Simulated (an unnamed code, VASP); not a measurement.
**Mo2SeS3 (an interface model): VASP beside the unnamed code**

```
S Mo Se
1.0
     3.14619    0.00000    0.00000
    -1.57309    2.72468    0.00000
     0.00000    0.00000   24.52000
S Mo Se
3 2 1
Cartesian
  1.5731 0.9082 7.7708
  1.5731 0.9082 10.8741
  0.0000 1.8165 13.5381
  0.0000 1.8165 9.3227
  0.0000 0.0000 15.0745
  0.0000 1.8165 16.7898
```

Alike in both runs: functional PBEsol; dispersion D3(BJ); k mesh 12 × 12 × 1; occupations gaussian, width 0.04 eV; no spin polarisation.

The unnamed code relaxed the structure, and its values are those at the end. VASP's run is a single point on that final structure, the one shown.

```csv
,VASP,unnamed code
version,VASP 6.6.1,unnamed code
potentials or method,"VASP PAW PBE potentials, release 64 (S, Mo_sv, Se)","scalar-relativistic, plane waves, PAW"
plane-wave cutoff (eV),520,420
valence electrons in the cell,52,62
```

```tsv
	VASP	unnamed code	unnamed code less VASP
gap on the k mesh at the Fermi level (eV)	0.80	0.78	-0.020
least direct gap on the mesh (eV)	1.66	1.65	-0.004
rms of the force components (eV/Å)	0.015	0.000	-0.0152
```

The two sets of potentials don't hold the same shells in valence. The unnamed code warned: «structure_snapped_to_symmetry».

Caveats: the PAW data sets were made with another functional, which shifts forces and pressure a little (VASP). Expect the measured gap to be larger: semilocal functionals such as PBEsol lack the derivative discontinuity.

Time and hardware:

- unnamed code: 41 s of wall time on 2 threads of an Intel Xeon Platinum 8488C (Sapphire Rapids), started by `dft run input.yaml --threads 2 --pin off --max-ram 5120MiB --backend cpu --events-out ev --progress --plain --runs-dir out`.

Each run was timed once on a shared host, so it is rough. The unnamed code's time covers its whole relaxation, of 6 steps. The unnamed code was a development build.
